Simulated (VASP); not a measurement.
OSZICAR of a VASP run on SrS (rock salt):

OSZICAR:
```
...
       N       E                     dE             d eps       ncg     rms          rms(c)
RMM:   1    -0.606848240083E+00   -0.60685E+00   -0.23123E+00  2990   0.415E+00
RMM:   2    -0.639783462373E+00   -0.32935E-01   -0.95819E-02  2939   0.108E+00    0.249E+00
RMM:   3    -0.589157135200E+00    0.50626E-01   -0.11475E-01  2514   0.165E+00    0.136E+00
RMM:   4    -0.608986271819E+00   -0.19829E-01   -0.67812E-02  2726   0.134E+00    0.392E-01
RMM:   5    -0.628188357825E+00   -0.19202E-01   -0.53360E-03  2941   0.448E-01    0.563E-02
RMM:   6    -0.628541974151E+00   -0.35362E-03   -0.14573E-03  3159   0.172E-01    0.417E-02
RMM:   7    -0.629528512018E+00   -0.98654E-03   -0.24933E-04  3192   0.717E-02    0.217E-02
RMM:   8    -0.630214812711E+00   -0.68630E-03   -0.29875E-04  3245   0.343E-02    0.527E-03
RMM:   9    -0.630133814131E+00    0.80999E-04   -0.13633E-04  3283   0.156E-02    0.363E-03
RMM:  10    -0.630174064926E+00   -0.40251E-04   -0.79157E-05  3426   0.685E-03    0.167E-03
RMM:  11    -0.630183855821E+00   -0.97909E-05   -0.34079E-05  3415   0.290E-03    0.537E-04
RMM:  12    -0.630172579160E+00    0.11277E-04   -0.16057E-05  3391   0.152E-03    0.442E-04
RMM:  13    -0.630173238006E+00   -0.65885E-06   -0.76116E-06  3320   0.706E-04    0.379E-04
RMM:  14    -0.630173980861E+00   -0.74285E-06   -0.34525E-06  3231   0.383E-04    0.829E-05
RMM:  15    -0.630174699434E+00   -0.71857E-06   -0.18965E-06  2968   0.242E-04    0.964E-05
RMM:  16    -0.630174712045E+00   -0.12611E-07   -0.10156E-06  2301   0.173E-04    0.421E-05
RMM:  17    -0.630174628356E+00    0.83689E-07   -0.45160E-07  1967   0.159E-04    0.161E-05
RMM:  18    -0.630174600936E+00    0.27420E-07   -0.34499E-07  1765   0.154E-04    0.393E-06
 Linear response to external field, progress :
  Direction:   2
       N       E                     dE             d eps       ncg     rms          rms(c)
RMM:   1    -0.608771405161E+00   -0.60877E+00   -0.23315E+00  3007   0.415E+00
RMM:   2    -0.639814790808E+00   -0.31043E-01   -0.96019E-02  2954   0.108E+00    0.249E+00
RMM:   3    -0.589183513875E+00    0.50631E-01   -0.11497E-01  2522   0.165E+00    0.136E+00
RMM:   4    -0.608993672246E+00   -0.19810E-01   -0.67853E-02  2732   0.134E+00    0.392E-01
RMM:   5    -0.628194119340E+00   -0.19200E-01   -0.52830E-03  2956   0.448E-01    0.562E-02
RMM:   6    -0.628539918290E+00   -0.34580E-03   -0.14497E-03  3175   0.173E-01    0.415E-02
RMM:   7    -0.629537449598E+00   -0.99753E-03   -0.27557E-04  3208   0.725E-02    0.215E-02
RMM:   8    -0.630215874740E+00   -0.67843E-03   -0.35189E-04  3258   0.345E-02    0.515E-03
RMM:   9    -0.630134093029E+00    0.81782E-04   -0.15507E-04  3308   0.156E-02    0.364E-03
RMM:  10    -0.630173290335E+00   -0.39197E-04   -0.66909E-05  3444   0.671E-03    0.170E-03
RMM:  11    -0.630182543521E+00   -0.92532E-05   -0.31335E-05  3430   0.283E-03    0.512E-04
RMM:  12    -0.630171975350E+00    0.10568E-04   -0.13343E-05  3417   0.150E-03    0.445E-04
RMM:  13    -0.630172706517E+00   -0.73117E-06   -0.73072E-06  3357   0.681E-04    0.383E-04
RMM:  14    -0.630173418297E+00   -0.71178E-06   -0.30717E-06  3249   0.372E-04    0.103E-04
RMM:  15    -0.630174312618E+00   -0.89432E-06   -0.18698E-06  3042   0.244E-04    0.942E-05
RMM:  16    -0.630174320368E+00   -0.77501E-08   -0.77379E-07  2254   0.169E-04    0.528E-05
RMM:  17    -0.630174231545E+00    0.88823E-07   -0.45065E-07  1948   0.157E-04    0.185E-05
RMM:  18    -0.630174220253E+00    0.11292E-07   -0.34098E-07  1737   0.153E-04    0.602E-06
 Linear response to external field, progress :
  Direction:   3
       N       E                     dE             d eps       ncg     rms          rms(c)
RMM:   1    -0.608753918685E+00   -0.60875E+00   -0.23313E+00  3006   0.415E+00
RMM:   2    -0.639808682084E+00   -0.31055E-01   -0.95941E-02  2951   0.108E+00    0.249E+00
RMM:   3    -0.589182591034E+00    0.50626E-01   -0.11495E-01  2520   0.165E+00    0.136E+00
RMM:   4    -0.608993592584E+00   -0.19811E-01   -0.67849E-02  2731   0.134E+00    0.392E-01
RMM:   5    -0.628192580867E+00   -0.19199E-01   -0.52878E-03  2953   0.448E-01    0.562E-02
RMM:   6    -0.628540230232E+00   -0.34765E-03   -0.14513E-03  3174   0.173E-01    0.415E-02
RMM:   7    -0.629538061468E+00   -0.99783E-03   -0.24948E-04  3196   0.724E-02    0.215E-02
RMM:   8    -0.630215879460E+00   -0.67782E-03   -0.32136E-04  3261   0.347E-02    0.526E-03
RMM:   9    -0.630134745210E+00    0.81134E-04   -0.16946E-04  3295   0.158E-02    0.363E-03
RMM:  10    -0.630174386071E+00   -0.39641E-04   -0.83430E-05  3453   0.689E-03    0.165E-03
RMM:  11    -0.630182810744E+00   -0.84247E-05   -0.33748E-05  3438   0.289E-03    0.537E-04
RMM:  12    -0.630171900237E+00    0.10911E-04   -0.18893E-05  3423   0.155E-03    0.469E-04
RMM:  13    -0.630172736063E+00   -0.83583E-06   -0.79673E-06  3346   0.700E-04    0.382E-04
RMM:  14    -0.630173456348E+00   -0.72028E-06   -0.37039E-06  3281   0.378E-04    0.114E-04
RMM:  15    -0.630174285255E+00   -0.82891E-06   -0.20018E-06  2993   0.243E-04    0.828E-05
RMM:  16    -0.630174296759E+00   -0.11504E-07   -0.10783E-06  2252   0.169E-04    0.382E-05
RMM:  17    -0.630174215122E+00    0.81637E-07   -0.44346E-07  1935   0.156E-04    0.148E-05
RMM:  18    -0.630174202757E+00    0.12365E-07   -0.34661E-07  1736   0.152E-04    0.499E-06
 Linear response DOF=           2
 Linear response progress:
  Degree of freedom:   1/  2
       N       E                     dE             d eps       ncg     rms          rms(c)
RMM:   1    -0.288347245585E+00   -0.28835E+00    0.55671E-01  2313   0.476E+00
RMM:   2    -0.290430884761E+00   -0.20836E-02   -0.34100E-02  2496   0.103E+00    0.341E-01
RMM:   3    -0.291456499843E+00   -0.10256E-02   -0.29403E-03  2923   0.339E-01    0.227E-01
RMM:   4    -0.291552679141E+00   -0.96179E-04   -0.51901E-04  2915   0.161E-01    0.461E-02
RMM:   5    -0.291753813106E+00   -0.20113E-03   -0.75891E-05  3046   0.557E-02    0.195E-02
RMM:   6    -0.291829108243E+00   -0.75295E-04   -0.11119E-05  3202   0.223E-02    0.699E-03
RMM:   7    -0.291807159522E+00    0.21949E-04   -0.30759E-06  3280   0.783E-03    0.266E-03
RMM:   8    -0.291800587733E+00    0.65718E-05   -0.34482E-06  3264   0.372E-03    0.614E-04
RMM:   9    -0.291799889896E+00    0.69784E-06   -0.44723E-06  3590   0.180E-03    0.546E-04
RMM:  10    -0.291797435633E+00    0.24543E-05   -0.72449E-07  3298   0.909E-04    0.178E-04
RMM:  11    -0.291797585290E+00   -0.14966E-06   -0.14714E-07  3506   0.560E-04    0.505E-05
RMM:  12    -0.291797739544E+00   -0.15425E-06    0.41763E-07  3551   0.350E-04    0.545E-05
RMM:  13    -0.291797592657E+00    0.14689E-06   -0.71929E-08  3494   0.254E-04    0.103E-04
RMM:  14    -0.291797539959E+00    0.52698E-07    0.37317E-10  3190   0.207E-04    0.485E-05
RMM:  15    -0.291797653238E+00   -0.11328E-06   -0.13863E-08  3388   0.162E-04    0.412E-05
RMM:  16    -0.291797664949E+00   -0.11711E-07   -0.71870E-09  3481   0.133E-04    0.479E-05
RMM:  17    -0.291797625514E+00    0.39434E-07   -0.65812E-08  3038   0.115E-04    0.623E-05
RMM:  18    -0.291797720331E+00   -0.94817E-07   -0.13688E-08  3080   0.104E-04    0.515E-05
RMM:  19    -0.291797869379E+00   -0.14905E-06   -0.58623E-08  3148   0.971E-05    0.324E-05
RMM:  20    -0.291797985341E+00   -0.11596E-06   -0.23606E-08  3208   0.883E-05    0.163E-05
RMM:  21    -0.291798041995E+00   -0.56655E-07   -0.46852E-08  3211   0.798E-05    0.111E-05
RMM:  22    -0.291798096745E+00   -0.54750E-07   -0.19516E-08  3134   0.748E-05    0.987E-06
RMM:  23    -0.291798164426E+00   -0.67681E-07   -0.29848E-08  3125   0.716E-05    0.175E-05
RMM:  24    -0.291798191023E+00   -0.26597E-07   -0.15986E-08  2869   0.675E-05    0.193E-05
RMM:  25    -0.291798187254E+00    0.37689E-08   -0.23156E-08  2391   0.647E-05    0.151E-05
 Linear response progress:
  Degree of freedom:   2/  2
       N       E                     dE             d eps       ncg     rms          rms(c)
RMM:   1    -0.113270707991E+00   -0.11327E+00   -0.22744E-02  3099   0.191E+00
RMM:   2    -0.108854670144E+00    0.44160E-02   -0.70965E-03  2513   0.452E-01    0.342E-01
RMM:   3    -0.109434846514E+00   -0.58018E-03   -0.54209E-04  2554   0.128E-01    0.202E-01
RMM:   4    -0.110236040359E+00   -0.80119E-03   -0.32898E-04  2548   0.845E-02    0.220E-02
RMM:   5    -0.110099475692E+00    0.13656E-03   -0.54700E-05  2774   0.288E-02    0.163E-02
RMM:   6    -0.110097559090E+00    0.19166E-05   -0.10348E-05  2990   0.117E-02    0.608E-03
RMM:   7    -0.110132792573E+00   -0.35233E-04   -0.85846E-07  2857   0.547E-03    0.257E-03
RMM:   8    -0.110127787944E+00    0.50046E-05    0.15910E-05  3099   0.238E-03    0.468E-04
RMM:   9    -0.110129468641E+00   -0.16807E-05   -0.12923E-05  3180   0.901E-04    0.185E-04
RMM:  10    -0.110129768956E+00   -0.30032E-06    0.90871E-06  3386   0.403E-04    0.118E-04
RMM:  11    -0.110129547435E+00    0.22152E-06   -0.16047E-06  3296   0.198E-04    0.170E-04
RMM:  12    -0.110129607892E+00   -0.60456E-07    0.84119E-07  3334   0.117E-04    0.523E-05
RMM:  13    -0.110129588768E+00    0.19123E-07    0.15560E-08  3363   0.789E-05    0.415E-05
RMM:  14    -0.110129562035E+00    0.26733E-07    0.64640E-09  3242   0.681E-05    0.603E-06
RMM:  15    -0.110129561663E+00    0.37216E-09   -0.13089E-07  3072   0.614E-05    0.212E-06
RMM:  16    -0.110129564929E+00   -0.32659E-08    0.55490E-08  2598   0.589E-05    0.737E-07
 Linear response finished
```

Problem. Which electronic solver shows in the log?

Solution. The RMM lines come from the linear-response part of the run, which prints this label even though the INCAR had ALGO = Normal. They don't point to ALGO = Fast or VeryFast: with Normal, the ground state before them is solved by blocked Davidson (DAV lines).

Problem. Did the last linear-response block converge, and is its final E the total energy of the crystal?

Solution. It converged: the last change in E is below EDIFF = 1E-8, well within NELM = 100 steps. But E in these blocks belongs to the response to a field or a displacement, and isn't the total energy of the crystal (PBEsol GGA, plane waves, VASP's PBE PAW potentials (set 64)).

The compound is SrS in the rock salt structure. It was relaxed first.
